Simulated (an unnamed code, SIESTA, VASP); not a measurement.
**Te2Mo (P6_3/mmc, 6 atoms in the cell) computed with different codes at matched settings**

Self-consistent single point.

```
CELL_PARAMETERS angstrom
      3.50111     0.00000     0.00000
     -1.75056     3.03205     0.00000
      0.00000     0.00000    14.38265
ATOMIC_POSITIONS crystal
  Te 0.33333 0.66667 0.62782
  Te 0.66667 0.33333 0.37218
  Te 0.66667 0.33333 0.12782
  Te 0.33333 0.66667 0.87218
  Mo 0.33333 0.66667 0.25000
  Mo 0.66667 0.33333 0.75000
```

Shared settings, as the unnamed code writes them: kpoints.mp_grid.grid = 6 6 2; magnetization.spin_orbit = true; scf.occupations.method = fixed. Potentials and cutoffs stand in the table.

```csv
code,model,pressure (GPa),largest force (eV/Å),gap on the mesh (eV),cutoff
unnamed code,"PBE with spin-orbit coupling, PAW files",6.44,1.034,0.942,420 eV
SIESTA,"GGA PBE with spin-orbit coupling, numerical atomic orbitals DZP, PseudoDojo PBE fully relativistic norm-conserving potentials (rewritten from UPF to PSML)",–,1.585,0.934,grid 300 Ry
VASP,"PBE, spin-orbit coupling, VASP's PBE PAW potentials (set 64)",6.43,1.066,0.932,300 eV
```

A dash marks a value that a program does not give, or that is left out as unsure.

Gaps are read on the mesh.

The programs' gaps on the mesh agree within 0.010 eV.

SIESTA uses small atom-centred bases, whose incompleteness enters pressures, forces and empty levels differently from a plane-wave cutoff. The unnamed code's pressure is given at a fixed set of plane waves, as the other plane-wave codes print theirs; with its correction for the finite basis it is 6.47 GPa. In the force vectors, SIESTA lies more than 0.08 eV/Å from the median of the plane-wave programs.

VASP's run is marked for a possible Pulay error in its stress at this cutoff; no cutoff test was made.

VASP ran the fixed occupations as a Gaussian smearing of 0.01 eV.

The starting cell comes from a database of computed structures (which also holds hypothetical and non-ambient phases and stackings), without a prior relaxation at this level. Its lattice was rescaled by a random factor within 2.5 % of one.

Left out of this page: Elk (with a known weakness of the program).

Keys are those of the unnamed code.
